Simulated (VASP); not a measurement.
Calculation: PBE GGA, VASP's PBE PAW potentials (set 64) (plane waves; VASP).

A VASP calculation is set up with these files.

POSCAR:
```
MgS
3.6272610
  0.0000000000   0.7071068225   0.7071068225
  0.7071068225   0.0000000000   0.7071068225
  0.7071068225   0.7071068225   0.0000000000
Mg S
1 1
Direct
  0.0000000000   0.0000000000   0.0000000000
  0.5000000000   0.5000000000   0.5000000000
```

File KPOINTS:
```
K-points
0
gamma
4 4 4
```

INCAR:
```
SYSTEM = MgS
PREC = Normal
ENCUT = 500
EDIFF = 1E-8
NELM = 1
ALGO = Exact
LREAL = .FALSE.
LASPH = .TRUE.
ISMEAR = 0
SIGMA = 0.01
GGA = PE
LWAVE = .TRUE.
LCHARG = .FALSE.
NBANDS = 160
LOPTICS = .TRUE.
```

POTCAR, in this order: Mg_sv_GW S_GW (PBE.64 set). Program: vasp_std. Read from the step before: WAVECAR.

### Question
What will the output report for the number of irreducible k-points (NKPTS), largest plane-wave count, number of space-group operations, FFT grid (NGX, NGY, NGZ)?

### Answer

- number of irreducible k-points (NKPTS) = 8
- largest plane-wave count = 876
- number of space-group operations = 48
- FFT grid (NGX, NGY, NGZ) = 20 × 20 × 20

The compound is MgS in the rock salt structure. This cell is one point of a volume scan, at 0.96 of the reference volume.
